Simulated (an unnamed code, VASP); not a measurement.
# Cross-check of WSe2 between VASP and the unnamed code

One calculation is typed for both programs; each brings its own data sets. How far apart do they land? The cell is generated by rule, not measured, and may not be a known phase. Of the first pair: The structure shown is the start of the unnamed-code relaxation below; VASP solves that cell, so the two are compared at the walk's first step.

Program: the unnamed code. Level of theory: plane waves, with VASP 6.6.1 beside it; PBE with D3(BJ). Results are calculated unless marked as measured.

The structure was built from a prototype and need not be the compound's stable phase.

**1. The structure**

Symmetry: R3m, No. 160, trigonal system. The conventional cell has a = 3.170 Å, b = 3.170 Å, c = 19.500 Å, α = 90.00°, β = 90.00°, γ = 120.00°. Se has 3 W at 2.48 Å nearest. Nearest to Se lie 3 W at 2.48 Å. W has 6 Se at 2.48 Å nearest. Farther neighbours and most contacts between anions are not listed.

**2. The unnamed code: relaxation, PBE with D3(BJ)**

The unnamed code runs on its default PAW (the set named soft_2) files.

The two programs are compared at the cell with which this relaxation starts, whose forces are those of its first step.

File input.yaml:

```yaml
crystal:
  lattice:
    - [3.17, 0.0, 0.0]
    - [-1.585, 2.74530053, 0.0]
    - [0.0, 0.0, 19.5]
  atoms:
    - { symbol: Se, position: [0.3333333333, 0.6666666667, 0.0] }
    - { symbol: W, position: [0.0, 0.0, 0.0861538462] }
    - { symbol: Se, position: [0.3333333333, 0.6666666667, 0.1723076923] }
    - { symbol: Se, position: [0.0, 0.0, 0.3333333333] }
    - { symbol: W, position: [0.6666666667, 0.3333333333, 0.4194871795] }
    - { symbol: Se, position: [0.0, 0.0, 0.5056410256] }
    - { symbol: Se, position: [0.6666666667, 0.3333333333, 0.6666666667] }
    - { symbol: W, position: [0.3333333333, 0.6666666667, 0.7528205128] }
    - { symbol: Se, position: [0.6666666667, 0.3333333333, 0.838974359] }
kpoints:
  mp_grid: { grid: [8, 8, 2] }
scf:
  occupations: { method: fixed }
  max_iter: 120
hamiltonian:
  xc: pbe
  dispersion: d3bj
output: {}
relax:
  f_tol: 0.01
  max_steps: 40
  cell: { fix: [a, b, angles] }
```

Started as:

```console
dft run input.yaml --threads 4 --pin off --max-ram 10240MiB --backend cpu --events-out ev --progress --plain --runs-dir out
```

Numbers of over 12 decimals in the logs are rounded to 6 here.

Log:

```text
Engine: dft, x86_64-unknown-linux-gnu
Pseudopotentials: kind: paw
Pseudopotential: Se, paw, valence charge 16, recommended cutoff 420 eV (normal), Se.paw
Pseudopotential: W, paw, valence charge 14, recommended cutoff 420 eV (normal), W.paw
Functional definition: PBE
  parameter kappa = 0.804
  parameter beta = 0.066725
  exchange = pbe_x(kappa = kappa, mu = beta*pi^2/3)
  correlation = pbe_c(beta = beta)
Crystal: 9 atoms, lattice volume = 169.701 Å³
Basis set: ecut = 420 eV, 3317 PW (Γ), exchange–correlation on 48×48×270 points (8 copies of the dense FFT grid, shifted against one another)
Bands: 83, of which v1, the nominal top of the filled ones, is band 69 counted from 1 (68 counted from 0)
Symmetry: 18 space group operations
Space group: R3m (ITA 160), of the structure as read, at distance tolerance 5.5e-5 Å
k-points: 20 of 128 (time reversal used)
Non-local potential: Se, projectors of the file, l = 0: 2, l = 1: 2, l = 2: 3, l = 3: 1
Non-local potential: W, projectors of the file, l = 0: 3, l = 1: 2, l = 2: 2, l = 3: 1
PAW form: soft (Blöchl's): semilocal exchange-correlation on the pseudo side does not see the compensation charge
PAW one-centre angular grid: Se, 590 points (default); XC on 64 Gauss nodes
PAW one-centre angular grid: W, 590 points (default); XC on 64 Gauss nodes
Initial density: superposition of atomic densities (neutral atoms: chi_scale 0, normalization atom), corrected by the library's trained network
Initial wavefunctions: pseudopotential atomic-orbital guess
Functional: x = pbe(κ = 0.804, μ = 0.219515), c = pbe(β = 0.066725)
SCF iter   1: F=—  HF=-63977.526009 eV  |F-HF|=—  |Δ(HF+E_count)|=         —  Δρ=4.91e-3  dr2=1.17e-2  ethr=1.77e-3  ⟨swp⟩=5.0  Hψ=4998  notcnv=0  defer=205
preconditioner: auto → Resta (q_TF=auto, 2.636 Å⁻¹)  ε∞=6.1  [insulator: Δε(μ)=1.204 eV  Ē_g=9.260 eV  n_scr=70 (ndim 8)  ℏωp=20.9 eV  f_vac=0.036  ε∞_Penn≈6.1]
SCF iter   2: F=—  HF=-63977.537352 eV  |F-HF|=—  |Δ(HF+E_count)|=   1.13e-2  Δρ=2.84e-3  dr2=3.96e-3  ethr=8.51e-6  ⟨swp⟩=2.0  Hψ=2597  notcnv=0  defer=235
SCF iter   3: F=—  HF=-63977.543507 eV  |F-HF|=—  |Δ(HF+E_count)|=   6.15e-3  Δρ=2.69e-4  dr2=1.83e-4  ethr=2.87e-6  ⟨swp⟩=2.0  Hψ=2128  notcnv=0  defer=234
SCF iter   4: F=—  HF=-63977.543507 eV  |F-HF|=—  |Δ(HF+E_count)|=   6.62e-8  Δρ=1.15e-4  dr2=2.49e-5  ethr=1.33e-7  ⟨swp⟩=2.0  Hψ=2854  notcnv=0  defer=156
SCF iter   5: F=—  HF=-63977.543446 eV  |F-HF|=—  |Δ(HF+E_count)|=   6.07e-5  Δρ=4.29e-5  dr2=3.48e-6  ethr=1.81e-8  ⟨swp⟩=2.0  Hψ=2010  notcnv=0  defer=106
SCF iter   6: F=—  HF=-63977.543451 eV  |F-HF|=—  |Δ(HF+E_count)|=   4.84e-6  Δρ=1.38e-5  dr2=8.06e-7  ethr=2.52e-9  ⟨swp⟩=2.0  Hψ=2874  notcnv=0  defer=107
SCF iter   7: F=-63977.543451 eV  HF=-63977.543451 eV  |F-HF|=6.88e-8  |Δ(HF+E_count)|=   5.55e-7  Δρ=5.44e-6  dr2=7.98e-8  ethr=7.25e-11  ⟨swp⟩=3.0  Hψ=7225  notcnv=0
SCF 1 converged in 7 iterations: F = -63977.543451 eV  dr2 = 7.98e-8
  greatest PAW one-centre occupation: 1.000 electrons in one spin orbital (limit 2), on the Se atom at site 8 (counted from 0), in its partial waves of l = 2
relax step   1: F+E_penalty+E_count = -63977.54345137 eV  Δ(F+E_penalty+E_count) = +0.000e0 eV  max|allowed force component| = 9.215e-1 eV/Å  Δτ_max = 0.0000 Å  P = +10.801 GPa  Ω = 169.701 Å³  fix = [a, b, alpha, beta, gamma]  reactions: a +12.265, b +12.265 GPa  (7 SCF iters, dr2 threshold 1.00e-7 eV, accepted)
[...]
relax step   3: F+E_penalty+E_count = -63977.66227723 eV  Δ(F+E_penalty+E_count) = -1.188e-1 eV  max|allowed force component| = 9.432e-2 eV/Å  Δτ_max = 0.0363 Å  P = +5.298 GPa  Ω = 171.352 Å³  energy of the carried Pulay correction = -3.480e-4 eV  fix = [a, b, alpha, beta, gamma]  reactions: a +8.612, b +8.612 GPa  (11 SCF iters, accepted)
[...]
relax step   4: F+E_penalty+E_count = -63977.66616722 eV  Δ(F+E_penalty+E_count) = -3.890e-3 eV  max|allowed force component| = 9.537e-3 eV/Å  Δτ_max = 0.0145 Å  P = +6.198 GPa  Ω = 169.261 Å³  energy of the carried Pulay correction = +9.332e-5 eV  fix = [a, b, alpha, beta, gamma]  reactions: a +9.209, b +9.209 GPa  (6 SCF iters, dr2 threshold 9.00e-7 eV, accepted)
[...]
relax step   5: F+E_penalty+E_count = -63977.66650467 eV  Δ(F+E_penalty+E_count) = -3.374e-4 eV  max|allowed force component| = 1.381e-3 eV/Å  Δτ_max = 0.0053 Å  P = +6.099 GPa  Ω = 169.803 Å³  energy of the carried Pulay correction = -2.174e-5 eV  fix = [a, b, alpha, beta, gamma]  reactions: a +9.142, b +9.142 GPa  (6 SCF iters, dr2 threshold 7.59e-8 eV, accepted)
[...]
relax step   6: F+E_penalty+E_count = -63977.66653000 eV  Δ(F+E_penalty+E_count) = -2.533e-5 eV  max|allowed force component| = 1.388e-3 eV/Å  Δτ_max = 0.0000 Å  P = +6.098 GPa  Ω = 169.803 Å³  fix = [a, b, alpha, beta, gamma]  reactions: a +9.141, b +9.141 GPa  stress off target by 1.14e-2 GPa on what of the cell is left free  SCF on the basis re-selected at this cell (its energy is not comparable with the rows above)  (5 SCF iters)
basis re-selected at this cell: Δ(F+E_penalty+E_count) = -2.533e-5 eV, ΔP = -0.001 GPa vs the last step (what re-selecting the basis moved, of the pressure what is left beyond the Pulay correction that the steps carried, after the strain that the cell walked since its last selection, with what the two solves' SCF thresholds leave and, on support functions, any second-order correction that the steps lacked; it is no m [...]
SCF converged after 5 iterations
Free energy (F): -63977.666530 eV
Harris-Foulkes:  -63977.666530 eV  (|F-HF|=7.28e-12)
Internal energy: -63977.666530 eV  (E = F + TS)
E sigma→0 (E₀):  -63977.666530 eV
Fermi energy:    13.969139 eV
--- Per-component energies (eV) ---
  E_band       = -2349.013247
  E_kinetic    = 2080.861164
  E_local      = -16221.012071  (includes V_loc(G=0)·N_el)
  E_nonlocal   = -3569.847571
  E_hartree    = 7870.686222
  E_xc         = -1434.795301
  E_vxc        = -1317.334639  (∫ρ·V_xc dr)
  E_paw        = -37156.403520  (= ΣΔE_a)
  E_vpaw       = 936.951277  (= ΣTr[D̂ρ^β])
  E_aug_tail   = -0.003743  (compensation charges beyond the density's cutoff)
  E_ewald      = -15542.645486
  E_disp       = -4.506225  (pairwise vdW)
  E_smearing   = -0.000000  (= −TS)
  E_closure    = -0.000000  (closes the sum)
  Σ components = -63977.666530   (vs F -63977.666530, Δ=0.00e0)
--- Forces (eV/Å), atoms counted from 1 ---
  atom   1  Se     0.00000000    -0.00000000     0.00138744
  atom   2  W      0.00000000    -0.00000000    -0.00031679
  atom   3  Se     0.00000000     0.00000000    -0.00107089
  atom   4  Se    -0.00000000     0.00000000     0.00138744
  atom   5  W     -0.00000000    -0.00000000    -0.00031679
  atom   6  Se    -0.00000000     0.00000000    -0.00107089
  atom   7  Se    -0.00000000     0.00000000     0.00138744
  atom   8  W      0.00000000    -0.00000000    -0.00031679
  atom   9  Se    -0.00000000     0.00000000    -0.00107089
  max |Σ_I F_I| component: 7.29e-7 eV/Å
--- Stress (GPa, compression-positive) ---
        9.141303       0.000000       0.000000
       -0.000000       9.141303      -0.000000
        0.000000      -0.000000       0.011430
  P = ⅓ Tr σ = 6.0980 GPa (60.980 kbar)
--- Relaxed structure (5 steps of the walk, 4 accepted, 1 SCFs on fresh bases) ---
  F+E_penalty+E_count = -63977.66653000 eV   max|allowed force component| = 1.388e-3 eV/Å   (the final SCF, on the basis selected at the relaxed cell)
  cell:  # Å, volume = 169.8034 Å³
    - [3.170000, 0, 0]
    - [-1.585000, 2.745301, 0]
    - [0, 0, 19.511798]
  atoms:
    - { symbol: Se, position: [0.333333, 0.666667, -0.00229274] }
    - { symbol: W, position: [0, 0, 0.086116] }
    - { symbol: Se, position: [0.333333, 0.666667, 0.174639] }
    - { symbol: Se, position: [-2.087753492702771e-18, 0, 0.331041] }
    - { symbol: W, position: [0.666667, 0.333333, 0.419449] }
    - { symbol: Se, position: [2.1224846399929953e-18, 0, 0.507972] }
    - { symbol: Se, position: [0.666667, 0.333333, 0.664374] }
    - { symbol: W, position: [0.333333, 0.666667, 0.752782] }
    - { symbol: Se, position: [0.666667, 0.333333, 0.841305] }
```

Elapsed: 20 s, on 4 threads of Intel Xeon Platinum 8488C (Sapphire Rapids), shared host; peak memory 0.76 GiB.

**3. VASP: single point, PBE with D3(BJ), start cell, pair 1**

The same cell, functional and mesh now go to VASP, with its own data sets.

Lines of VASP's logs that name or quote its potential files are left out.

File INCAR:

```
SYSTEM = WSe2
PREC = Accurate
ENCUT = 520
EDIFF = 1E-06
NELM = 120
ISMEAR = 0
SIGMA = 0.01
LREAL = .FALSE.
ALGO = Normal
GGA = PE
IVDW = 12
NBANDS = 36
LASPH = .TRUE.
LORBIT = 11
LWAVE = .FALSE.
LCHARG = .FALSE.
ISIF = 2
GGA_COMPAT = .FALSE.
EFERMI = MIDGAP
KPAR = 2
```

File POSCAR:

```
WSe2
1.0
    3.1700000000      0.0000000000      0.0000000000
   -1.5850000000      2.7453010000      0.0000000000
    0.0000000000      0.0000000000     19.5000000000
Se W
6 3
Direct
    0.3333332726      0.6666665452      0.0000000000
    0.3333332726      0.6666665452      0.1723076923
    0.9999999393      0.9999998786      0.3333333333
    0.9999999393      0.9999998786      0.5056410256
    0.6666666060      0.3333332119      0.6666666667
    0.6666666060      0.3333332119      0.8389743590
    0.9999999393      0.9999998786      0.0861538462
    0.6666666060      0.3333332119      0.4194871795
    0.3333332726      0.6666665452      0.7528205128
```

File KPOINTS:

```
Automatic mesh
0
Gamma
8 8 2
0 0 0
```

The projector-augmented-wave data sets are Se and W (PBE family, release 64).

Started as:

```console
mpirun -np 2 vasp_std
```

Log:

```text
[banner, memory and clock lines left out]
running    2 mpi-ranks, on    1 nodes
 distrk:  each k-point on    1 cores,    2 groups
 distr:  one band on    1 cores,    1 groups

 POSCAR found type information on POSCAR SeW
 POSCAR found :  2 types and       9 ions
 LDA part: xc-table for (Slater+PW92), standard interpolation
 POSCAR, INCAR and KPOINTS ok, starting setup
 FFT: planning ... GRIDC
 FFT: planning ... GRID_SOFT
 FFT: planning ... GRID
 WAVECAR not read
 entering main loop
       N       E                     dE             d eps       ncg     rms          rms(c)
DAV:   1     0.286950005436E+03    0.28695E+03   -0.23606E+04  1440   0.132E+03
DAV:   2    -0.418306797707E+02   -0.32878E+03   -0.31700E+03  1904   0.276E+02
DAV:   3    -0.660955285475E+02   -0.24265E+02   -0.23939E+02  1776   0.715E+01
DAV:   4    -0.667265858070E+02   -0.63106E+00   -0.62739E+00  2040   0.121E+01
DAV:   5    -0.667370939156E+02   -0.10508E-01   -0.10487E-01  1832   0.145E+00    0.435E+01
DAV:   6    -0.647081871475E+02    0.20289E+01   -0.75607E+00  2092   0.112E+01    0.187E+01
DAV:   7    -0.643412051860E+02    0.36698E+00   -0.48515E+00  1904   0.936E+00    0.880E+00
DAV:   8    -0.641207419602E+02    0.22046E+00   -0.75266E-01  1940   0.463E+00    0.832E-01
DAV:   9    -0.641192955938E+02    0.14464E-02   -0.94249E-02  2004   0.134E+00    0.450E-01
DAV:  10    -0.641177377179E+02    0.15579E-02   -0.15779E-02  2056   0.603E-01    0.229E-01
DAV:  11    -0.641178304788E+02   -0.92761E-04   -0.21812E-03  1924   0.216E-01    0.976E-02
DAV:  12    -0.641178148414E+02    0.15637E-04   -0.51553E-04  1956   0.119E-01    0.446E-02
DAV:  13    -0.641178273458E+02   -0.12504E-04   -0.56282E-05  1948   0.345E-02    0.483E-03
DAV:  14    -0.641178287940E+02   -0.14481E-05   -0.27594E-06  1612   0.755E-03    0.354E-03
DAV:  15    -0.641178291902E+02   -0.39624E-06   -0.14017E-07  1028   0.183E-03
   1 F= -.68624593E+02 E0= -.68624593E+02  d E =0.000000E+00
```

From OUTCAR (step 3):

```text
ion  position               nearest neighbor table
   1  0.333  0.667  0.000-   7 2.48   7 2.48   7 2.48
   2  0.333  0.667  0.172-   7 2.48   7 2.48   7 2.48
   3  1.000  1.000  0.333-   8 2.48   8 2.48   8 2.48
   4  1.000  1.000  0.506-   8 2.48   8 2.48   8 2.48
   5  0.667  0.333  0.667-   9 2.48   9 2.48   9 2.48
   6  0.667  0.333  0.839-   9 2.48   9 2.48   9 2.48
   7  1.000  1.000  0.086-   2 2.48   2 2.48   1 2.48   1 2.48   2 2.48   1 2.48
   8  0.667  0.333  0.419-   4 2.48   4 2.48   3 2.48   3 2.48   4 2.48   3 2.48
   9  0.333  0.667  0.753-   5 2.48   5 2.48   6 2.48   6 2.48   5 2.48   6 2.48

  LATTYP: Found a hexagonal cell.
 ALAT       =     3.1700000000
 C/A-ratio  =     6.1514195584

 Subroutine GETGRP returns: Found  6 space group operations
 (whereof  6 operations were pure point group operations)

The static configuration has the point symmetry C_3v.

 Found     20 irreducible k-points:

   k-points           NKPTS =     20   k-points in BZ     NKDIM =     20   number of bands    NBANDS=     36

   dimension x,y,z NGX =    24 NGY =   24 NGZ =  150
   dimension x,y,z NGXF=    48 NGYF=   48 NGZF=  300

   ENCUT  =  520.0 eV  38.22 Ry    6.18 a.u.   5.89  5.89 36.26*2*pi/ulx,y,z

   NELECT =      54.0000    total number of electrons

 k-points in reciprocal lattice and weights: Automatic mesh
   0.00000000  0.00000000  0.00000000       0.008
   0.12500000  0.00000000  0.00000000       0.047
   0.25000000  0.00000000  0.00000000       0.047
   0.37500000  0.00000000  0.00000000       0.047
   0.50000000  0.00000000  0.00000000       0.023
   0.12500000  0.12500000  0.00000000       0.047
   0.25000000  0.12500000  0.00000000       0.094
   0.37500000  0.12500000  0.00000000       0.094
   0.25000000  0.25000000  0.00000000       0.047
[...]
0.25000000  0.25000000  0.50000000       0.047
   0.37500000  0.25000000  0.50000000       0.047

 average (electrostatic) potential at core
       1 -52.5550       2 -52.5563       3 -52.5550       4 -52.5563       5 -52.5550
       6 -52.5563       7 -39.7356       8 -39.7356       9 -39.7356

 E-fermi :   6.4658

 k-point     1 :       0.0000    0.0000    0.0000
  band No.  band energies     occupation
    ...
     23       4.7443      2.00000
     24       4.7443      2.00000
     25       4.7443      2.00000
     26       5.7331      2.00000
     27       5.7331      2.00000
     28       9.0484      0.00000
     29       9.0485      0.00000
     30       9.1141      0.00000
     31       9.1141      0.00000
     32       9.1144      0.00000
    ...

 k-point     2 :       0.1250    0.0000    0.0000
  band No.  band energies     occupation
    ...
     23       4.4804      2.00000
     24       4.5752      2.00000
     25       5.1283      2.00000
     26       5.4997      2.00000
     27       5.5001      2.00000
     28       8.2267      0.00000
     29       8.4494      0.00000
     30       8.5797      0.00000
     31       8.7212      0.00000
     32       8.7725      0.00000
    ...

 k-point     3 :       0.2500    0.0000    0.0000
  band No.  band energies     occupation
    ...
     23       4.3934      2.00000
     24       4.3994      2.00000
     25       4.5072      2.00000
     26       4.6563      2.00000
     27       4.7050      2.00000
     28       7.2951      0.00000
     29       7.9345      0.00000
     30       8.0364      0.00000
     31       8.3174      0.00000
     32       8.4860      0.00000
    ...

 Edisp (eV)   -4.50676

  Total      12.69337    12.69338     8.17140     0.00000     0.00000    -0.00000
  in kB     119.84053   119.84057    77.14774     0.00000     0.00000    -0.00000
  external pressure =      105.61 kB  Pullay stress =        0.00 kB

  energy-cutoff  :      520.00
  volume of cell :      169.70
      direct lattice vectors                 reciprocal lattice vectors
     3.170000000  0.000000000  0.000000000     0.315457413  0.182129391  0.000000000
    -1.585000000  2.745301000  0.000000000     0.000000000  0.364258783  0.000000000
     0.000000000  0.000000000 19.500000000     0.000000000  0.000000000  0.051282051

 POSITION                                       TOTAL-FORCE (eV/Angst)
 -----------------------------------------------------------------------------------
      0.00000      1.83020      0.00000         0.000000      0.000000     -0.881965
      0.00000      1.83020      3.36000        -0.000000     -0.000000      0.907777
      1.58500      2.74530      6.50000        -0.000000     -0.000000     -0.881965
      1.58500      2.74530      9.86000        -0.000000      0.000000      0.907777
      1.58500      0.91510     13.00000         0.000000      0.000000     -0.881965
      1.58500      0.91510     16.36000        -0.000000      0.000000      0.907777
      1.58500      2.74530      1.68000         0.000000     -0.000000     -0.025812
      1.58500      0.91510      8.18000         0.000000     -0.000000     -0.025812
      0.00000      1.83020     14.68000         0.000000     -0.000000     -0.025812
 -----------------------------------------------------------------------------------
    total drift:                                0.000000      0.000715     -0.000081

  FREE ENERGIE OF THE ION-ELECTRON SYSTEM (eV)
  ---------------------------------------------------
  free  energy   TOTEN  =       -68.6245928617 eV

  energy  without entropy=      -68.6245928617  energy(sigma->0) =      -68.62459286

 total charge
# of ion       s       p       d       tot
------------------------------------------
    1        1.479   2.390   0.083   3.951
    2        1.479   2.389   0.083   3.951
    3        1.479   2.390   0.083   3.951
    4        1.479   2.389   0.083   3.951
    5        1.479   2.390   0.083   3.951
    6        1.479   2.389   0.083   3.951
    7        0.568   0.696   4.346   5.611
    8        0.568   0.696   4.346   5.611
    9        0.568   0.696   4.346   5.611
--------------------------------------------------
tot         10.579  16.424  13.536  40.539

[... 3 further parts left out ...]
```

This run has no spin polarisation, so a moment on W, if there is one, isn't seen. The data set W keeps the semicore shell frozen, which is cheaper and a little less accurate.

(Part 1 of 2 ends here.)

[Lines on the potential files, build, host, timing and source positions are cut from VASP's logs without a mark.]

[Logs are printed without paths, hosts, clocks, repeated set-up lines and the standing remarks that a program may print on its own settings, such as how far it seeks lower states.]

[Hosts, paths, dates, database ids (printed as entryN), source tags and the programs' standing remarks are cut or masked in the printed files.]

[VASP runs that did not converge can be left out without a line of their own.]
